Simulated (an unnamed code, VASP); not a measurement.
# Si27HC26 (V_C-H) in two plane-wave programs, part 2 of 2

One calculation is typed for both programs; each brings its own data sets. How far apart do they land? Of the first pair: The structure shown is the start of the unnamed-code relaxation below; VASP solves that cell, so the two are compared at the walk's first step.

VASP 6.6.1 and the unnamed code.

So far. Step 3 (VASP: single point, r2SCAN, start cell, pair 1): The run ends at a pressure of -9.10 GPa, with forces up to 3.5 eV/Å.

## 6. VASP: single point, r2SCAN, relaxed atoms in a fixed cell, pair 2

Level of this step: r2SCAN, spin-polarised from a ferromagnetic start; plane waves and PAW (Si, C, H) (VASP).

The same cell, functional and mesh now go to VASP, with its own data sets.

INCAR

```
SYSTEM = Si27HC26
PREC = Accurate
ENCUT = 580
EDIFF = 1E-06
NELM = 200
ISMEAR = 0
SIGMA = 0.01
LREAL = Auto
ALGO = Normal
METAGGA = R2SCAN
LASPH = .TRUE.
NELECT = 210
NBANDS = 144
ISPIN = 2
MAGMOM = 0 0.01 0 0.01 0.01 0 0 0 0 0 0.01 0 0.01 0.05 0.01 0 0.01 0 0 0 0 0 0.05 0 0 0 0 0.03 0.02 0.04 0.02 0.02 0.02 0.04 0.02 0.04 0.03 0.03 0.02 0.03 0.03 0.02 0.03 0.03 0.04 0.03 0.04 0.03 0.02 0.03 0.04 0.03 0.03 0.05
LORBIT = 11
LWAVE = .FALSE.
LCHARG = .FALSE.
ISIF = 2
ISYM = 0
NUPDOWN = 2
GGA_COMPAT = .FALSE.
LMIXTAU = .TRUE.
KPAR = 4
```

POSCAR

```
Si27HC26
1.0
    0.0000000000      6.5348887200      6.5348887200
    6.5348887200      0.0000000000      6.5348887200
    6.5348887200      6.5348887200      0.0000000000
Si C H
27 26 1
Direct
    0.0019761242      0.9978258461      0.9993384706
    0.0023157838      0.9987781111      0.3323633505
    0.0010754244      0.9986856469      0.6668964744
    0.0022716662      0.3308992011      0.0002300272
    0.0024401872      0.3303598638      0.3319545309
    0.0014152110      0.3307336797      0.6666851818
    0.0010745639      0.6653459764      0.0002326436
    0.0014554085      0.6651167799      0.3322193394
    0.9976607758      0.6675269366      0.6691052317
    0.3338409802      0.9992385598      0.0005692620
    0.3340065906      0.9986168869      0.3321965326
    0.3337400602      0.9987496922      0.6668582870
    0.3340223539      0.3306671816      0.0001363550
    0.3325161043      0.3195377322      0.3209256429
    0.3235327217      0.3323594515      0.6872545747
    0.3337575442      0.6653859160      0.0001457132
    0.3236551334      0.6858816794      0.3335593314
    0.3330712661      0.6673917278      0.6690062316
    0.6689115183      0.9976855987      0.9992195917
    0.6705939959      0.9948642781      0.3314116455
    0.6680794630      0.9987153846      0.6668807989
    0.6705952220      0.3299549014      0.9963018170
    0.6934703413      0.3196534660      0.3210114985
    0.6685365092      0.3306555520      0.6665349365
    0.6681571958      0.6654533240      0.0000735623
    0.6686148723      0.6649726565      0.3321406593
    0.6680551915      0.6649620066      0.6664127133
    0.0845892033      0.0812981455      0.0827712295
    0.0843780697      0.0814399835      0.4164594314
    0.0842144288      0.0818024137      0.7494355018
    0.0843794296      0.4149230604      0.0829745352
    0.0876680641      0.4148112563      0.4163066733
    0.0809155160      0.4171952244      0.7500262299
    0.0842262123      0.7479573640      0.0832480643
    0.0810837820      0.7483337070      0.4186983046
    0.0831055341      0.7488831952      0.7503945501
    0.4179199584      0.0812828229      0.0827796418
    0.4202630351      0.0777849698      0.4168673646
    0.4172007393      0.0859981200      0.7457991260
    0.4202686252      0.4154333272      0.0791767418
    0.4181214900      0.4172609589      0.7500363223
    0.4172701314      0.7443402945      0.0873440792
    0.4181628703      0.7483431849      0.4187780409
    0.4171325764      0.7495724347      0.7509353702
    0.7515674918      0.0807729063      0.0822106035
    0.7517853199      0.0775246025      0.4167599218
    0.7506090070      0.0815738117      0.7492661013
    0.7518226261      0.4153332557      0.0789046097
    0.7479365106      0.4146961776      0.4162066351
    0.7518253953      0.4148777891      0.7474287415
    0.7506286535      0.7477828666      0.0830309395
    0.7518380381      0.7459967278      0.4162681371
    0.7482247514      0.7492892099      0.7506723684
    0.3675166617      0.4644173440      0.4669973806
```

KPOINTS

```
Points of the shifted mesh
8
Reciprocal
 0.2500000000  0.2500000000  0.2500000000 1
 0.2500000000  0.2500000000  0.7500000000 1
 0.2500000000  0.7500000000  0.2500000000 1
 0.2500000000  0.7500000000  0.7500000000 1
 0.7500000000  0.2500000000  0.2500000000 1
 0.7500000000  0.2500000000  0.7500000000 1
 0.7500000000  0.7500000000  0.2500000000 1
 0.7500000000  0.7500000000  0.7500000000 1
```

Potentials, in the order of the species: Si, C and H (PBE family, release 64).

The run is started by

```console
$ mpirun -np 8 vasp_std
```

Log:

```text
[banner, memory and clock lines left out]
running    8 mpi-ranks, on    1 nodes
[...]
[... a notice as in an earlier step ...]

 [... a notice as in an earlier step ...]

 LDA part: xc-table for (None), standard interpolation
 POSCAR, INCAR and KPOINTS ok, starting setup
[...]
entering main loop
       N       E                     dE             d eps       ncg     rms          rms(c)
DAV:   1     0.546714914958E+03    0.54671E+03   -0.10494E+05  4608   0.148E+03
DAV:   2    -0.535660308457E+03   -0.10824E+04   -0.10209E+04  5664   0.250E+02
DAV:   3    -0.611433420747E+03   -0.75773E+02   -0.74721E+02  5528   0.615E+01
DAV:   4    -0.613111489639E+03   -0.16781E+01   -0.16702E+01  5616   0.100E+01
DAV:   5    -0.613154196091E+03   -0.42706E-01   -0.42653E-01  5544   0.155E+00BRMIX: very serious problems
 the old and the new charge density differ
 old charge density:   213.00000 new  210.00000
BRMIX: very serious problems
 the old and the new charge density differ
 old charge density:   213.00000 new  210.00000
BRMIX: very serious problems
 the old and the new charge density differ
 old charge density:   213.00000 new  210.00000
BRMIX: very serious problems
 the old and the new charge density differ
 old charge density:   213.00000 new  210.00000
    0.468E+01
DAV:   6    -0.555689626024E+03    0.57465E+02   -0.13761E+02  5304   0.231E+01    0.266E+01
DAV:   7    -0.529456994827E+03    0.26233E+02   -0.10542E+01  5312   0.834E+00    0.107E+01
DAV:   8    -0.533476501259E+03   -0.40195E+01   -0.13046E+01  5216   0.885E+00    0.607E+00
DAV:   9    -0.535251545397E+03   -0.17750E+01   -0.29756E+00  5072   0.510E+00    0.212E+00
[...]
DAV:  19    -0.536679439754E+03    0.16037E-05   -0.15072E-06  3296   0.413E-03    0.235E-03
DAV:  20    -0.536679441658E+03   -0.19037E-05   -0.76322E-07  2784   0.292E-03    0.778E-04
DAV:  21    -0.536679442317E+03   -0.65961E-06   -0.22847E-07  2688   0.177E-03
   1 F= -.53667944E+03 E0= -.53667943E+03  d E =-.315513E-04  mag=     2.0000
```

Hardware: 8 MPI ranks of Intel Xeon Platinum 8488C (Sapphire Rapids), shared host.

From OUTCAR (step 6):

```text
  FREE ENERGIE OF THE ION-ELECTRON SYSTEM (eV)
  ---------------------------------------------------
  free  energy   TOTEN  =      -536.6794423172 eV

  energy  without entropy=     -536.6794107659  energy(sigma->0) =     -536.67942654

 magnetization (x)
# of ion       s       p       d       tot
------------------------------------------
    1       -0.002   0.001   0.000  -0.000
    2        0.003   0.004   0.000   0.007
    3       -0.001   0.001   0.000  -0.000
    4        0.003   0.004   0.000   0.007
    5        0.004   0.004   0.000   0.009
    6       -0.001   0.003   0.000   0.002
    7       -0.001   0.001   0.000  -0.000
    8       -0.001   0.003   0.000   0.002
    9       -0.001   0.002   0.000   0.001
   10        0.000   0.000   0.000   0.000
   11        0.002   0.004   0.000   0.006
   12       -0.001   0.002   0.000   0.001
   13        0.002   0.004   0.000   0.006
[...]
--------------------------------------------------
tot          0.131   0.909   0.000   1.039
```

SCAN-type functionals tend to overstate the moments of itinerant magnets.

## 7. Side by side

What differs besides the data sets and the points named for the pairs above, as far as they apply: site moments are counted in spheres of each program's own size. Total energies have different zeros and are not compared.

The two programs side by side:

```tsv
quantity	unnamed code	VASP	difference
total moment, fixed by the input (μB)	2.00	2.00	0.00
moment on Si23 (μB)	0.05	0.11	-0.06
moment on Si14 (μB)	0.05	0.11	-0.06
```

The largest component of a force difference here is 62 meV/Å. The cell carries a charge of +3 e against a uniform background, so its pressure also hangs on how the neutralising background is counted, and in a defect's cell a gap may be the spacing between its levels.

## 8. Results

```json
{
  "r.m.s. force difference (single point, r2SCAN, start cell, pair 1)": "2.9 % of the r.m.s. force",
  "r.m.s. force difference (single point, r2SCAN, relaxed atoms in a fixed cell, pair 2)": "18 meV/Å"
}
```

The r.m.s. force difference is 18 meV/Å (single point, r2SCAN, relaxed atoms in a fixed cell, pair 2), beyond the 12 meV/Å picked in this series as the mark of a large difference. What causes the difference of the single point, r2SCAN, relaxed atoms in a fixed cell, pair 2 pair stays open here. Such differences can come from data sets, numerical settings and the points named under the comparisons, not from the functional's error against experiment.

[Lines on the potential files, build, host, timing and source positions are cut from VASP's logs without a mark.]

[Logs are printed without paths, hosts, clocks, repeated set-up lines and the standing remarks that a program may print on its own settings, such as how far it seeks lower states.]

[Hosts, paths, dates, database ids (printed as entryN), source tags and the programs' standing remarks are cut or masked in the printed files.]

[VASP runs that did not converge can be left out without a line of their own.]
